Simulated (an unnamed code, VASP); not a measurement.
# Si75As (amorphous Si): VASP beside the unnamed code, part 2 of 2

Wanted: the spread between two codes on one cell, functional and k mesh. Of the first pair: The structure shown is the start of the unnamed-code relaxation below; VASP solves that cell, so the two are compared at the walk's first step.

VASP 6.6.1 and the unnamed code.

So far. Step 3 (VASP: single point, r2SCAN, start cell, pair 1): The run ends at a pressure of -1.60 GPa, with forces up to 0.81 eV/Å.

### 6. VASP: single point, r2SCAN, relaxed atoms in a fixed cell, pair 2

Level of this step: r2SCAN; plane waves and PAW (Si, As) (VASP).

The same cell, functional, mesh and smearing now go to VASP, with its own data sets.

Input file INCAR:

```
SYSTEM = Si75As
PREC = Accurate
ENCUT = 440
EDIFF = 1E-06
NELM = 120
ISMEAR = 0
SIGMA = 0.025
LREAL = Auto
ALGO = Normal
METAGGA = R2SCAN
LASPH = .TRUE.
NBANDS = 208
LORBIT = 11
LWAVE = .FALSE.
LCHARG = .FALSE.
ISIF = 2
GGA_COMPAT = .FALSE.
LMIXTAU = .TRUE.
NCORE = 2
```

Input file POSCAR:

```
Si75As
1.0
   11.6597000000      0.0000000000      0.0000000000
    0.0000000000     11.6597000000      0.0000000000
    0.0000000000      0.0000000000     11.6597000000
Si As
75 1
Direct
    0.8657000000      0.8816600000      0.2240400000
    0.8013300000      0.1807400000      0.2131100000
    0.6954000000      0.2542400000      0.9397800000
    0.9830400000      0.3760900000      0.3791100000
    0.9015800000      0.8122000000      0.0366200000
    0.7797000000      0.7811200000      0.5403700000
    0.0706600000      0.6865700000      0.3888200000
    0.2145900000      0.8729800000      0.9716400000
    0.0455700000      0.1871700000      0.0191000000
    0.7033800000      0.7023500000      0.8707700000
    0.3106600000      0.0751000000      0.2644600000
    0.3949000000      0.6303500000      0.8948400000
    0.8488000000      0.7036700000      0.7168200000
    0.5729200000      0.4955600000      0.5256200000
    0.6269000000      0.1110200000      0.5914000000
    0.4982300000      0.5956200000      0.2013300000
    0.2698200000      0.4780800000      0.9379200000
    0.4647200000      0.9351000000      0.7797500000
    0.4598500000      0.9989000000      0.5906300000
    0.2098300000      0.7211200000      0.6566700000
    0.3870800000      0.1080600000      0.8525100000
    0.8132400000      0.9652000000      0.9266500000
    0.0379400000      0.7651100000      0.7599100000
    0.1079800000      0.5501100000      0.0422800000
    0.8097800000      0.3932900000      0.2589500000
    0.6291100000      0.8902500000      0.8962900000
    0.9351000000      0.0719800000      0.4749200000
    0.5006800000      0.8647700000      0.4363000000
    0.6956100000      0.3542400000      0.4240400000
    0.1159000000      0.0047800000      0.5489800000
    0.2676500000      0.7980100000      0.1579200000
    0.1861700000      0.8253700000      0.4798300000
    0.3732100000      0.4468100000      0.4820100000
    0.2221400000      0.5164700000      0.6085500000
    0.5667100000      0.2012700000      0.4202700000
    0.1884300000      0.3952000000      0.7683700000
    0.5958400000      0.6991900000      0.5032100000
    0.8864500000      0.0338500000      0.7504400000
    0.5449000000      0.8885300000      0.0774100000
    0.2878900000      0.1162800000      0.5574100000
    0.6867600000      0.2508300000      0.7359100000
    0.3368000000      0.5302700000      0.2994900000
    0.0682600000      0.7357000000      0.9572200000
    0.1514200000      0.2835300000      0.3236900000
    0.3108900000      0.3487300000      0.2258200000
    0.8852800000      0.2337600000      0.7098100000
    0.4295300000      0.7246500000      0.0700400000
    0.0705900000      0.9657000000      0.7410800000
    0.7916300000      0.6046100000      0.2457900000
    0.8697100000      0.5099000000      0.6815900000
    0.1746000000      0.6288800000      0.2234400000
    0.9426300000      0.0562200000      0.2788200000
    0.4998800000      0.1984500000      0.9878000000
    0.8420100000      0.1382700000      0.0205000000
    0.9839700000      0.3870200000      0.7974700000
    0.7779300000      0.4243400000      0.0497200000
    0.2583300000      0.2052400000      0.7366700000
    0.7890900000      0.9826400000      0.5819400000
    0.9798700000      0.3892400000      0.9985400000
    0.5761000000      0.5484000000      0.8578800000
    0.5733300000      0.4798300000      0.0531800000
    0.6616100000      0.8886500000      0.2448000000
    0.7938500000      0.6381100000      0.0429700000
    0.1172500000      0.1274900000      0.2060100000
    0.8733500000      0.2666300000      0.5091000000
    0.1711400000      0.0720200000      0.8873900000
    0.6278000000      0.0915600000      0.2656900000
    0.3581000000      0.2406000000      0.4059300000
    0.6289700000      0.6947000000      0.3082300000
    0.4025600000      0.3621500000      0.0452200000
    0.8842900000      0.7409200000      0.3623900000
    0.3244600000      0.8843300000      0.3349500000
    0.4722300000      0.0682100000      0.1366400000
    0.6616900000      0.4465500000      0.6999600000
    0.3231200000      0.7955700000      0.8113300000
    0.0330400000      0.5253400000      0.5132700000
```

Input file KPOINTS:

```
Automatic mesh
0
Gamma
1 1 1
0 0 0
```

The projector-augmented-wave data sets are Si and As (PBE family, release 64).

Launch:

```
$ mpirun -np 8 vasp_gam
```

The program printed:

```text
[banner, memory and clock lines left out]
running    8 mpi-ranks, on    1 nodes
[...]
[... a notice as in an earlier step ...]

 LDA part: xc-table for (None), standard interpolation
 POSCAR, INCAR and KPOINTS ok, starting setup
[...]
entering main loop
       N       E                     dE             d eps       ncg     rms          rms(c)
DAV:   1     0.109975259739E+04    0.10998E+04   -0.12290E+05   424   0.116E+03
DAV:   2    -0.523513643521E+03   -0.16233E+04   -0.15161E+04   528   0.204E+02
DAV:   3    -0.692625357738E+03   -0.16911E+03   -0.16409E+03   504   0.593E+01
DAV:   4    -0.698136689270E+03   -0.55113E+01   -0.54436E+01   512   0.126E+01
[...]
DAV:  18    -0.650313919079E+03    0.98193E-05   -0.14212E-05   448   0.113E-02    0.219E-03
DAV:  19    -0.650313915712E+03    0.33671E-05   -0.31058E-06   360   0.534E-03    0.150E-03
DAV:  20    -0.650313915737E+03   -0.25240E-07   -0.53788E-07   256   0.209E-03
   1 F= -.65031392E+03 E0= -.65030686E+03  d E =-.141047E-01
```

From OUTCAR (step 6):

```text
  FREE ENERGIE OF THE ION-ELECTRON SYSTEM (eV)
  ---------------------------------------------------
  free  energy   TOTEN  =      -650.3139157370 eV

  energy  without entropy=     -650.2998109974  energy(sigma->0) =     -650.30686337
```

The run ends at a pressure of -1.67 GPa, with forces up to 0.023 eV/Å.

### 7. Differences

What differs besides the data sets and the points named for the pairs above, as far as they apply: the data sets hold 315 valence electrons in the unnamed code (on its default PAW (the set named soft_2) files) and 305 in VASP. Total energies have different zeros and are not compared.

The largest component of a force difference here is 18 meV/Å.

### 8. What came out

* r.m.s. force difference (single point, r2SCAN, start cell, pair 1): 6.2 meV/Å
* r.m.s. force difference (single point, r2SCAN, relaxed atoms in a fixed cell, pair 2): 6.0 meV/Å

What this shows: The r.m.s. force difference is 6.2 meV/Å (single point, r2SCAN, start cell, pair 1), within the 12 meV/Å picked in this series as the mark of a large difference. The data sets hold unlike numbers of valence electrons (315 in the unnamed code and 305 in VASP), so part of the differences may come from the potentials. How closely two codes agree says nothing of how well the functional describes the real material.

[Lines on the potential files, build, host, timing and source positions are cut from VASP's logs without a mark.]

[Logs are printed without paths, hosts, clocks, repeated set-up lines and the standing remarks that a program may print on its own settings, such as how far it seeks lower states.]

[Hosts, paths, dates, database ids (printed as entryN), source tags and the programs' standing remarks are cut or masked in the printed files.]

[VASP runs that did not converge can be left out without a line of their own.]
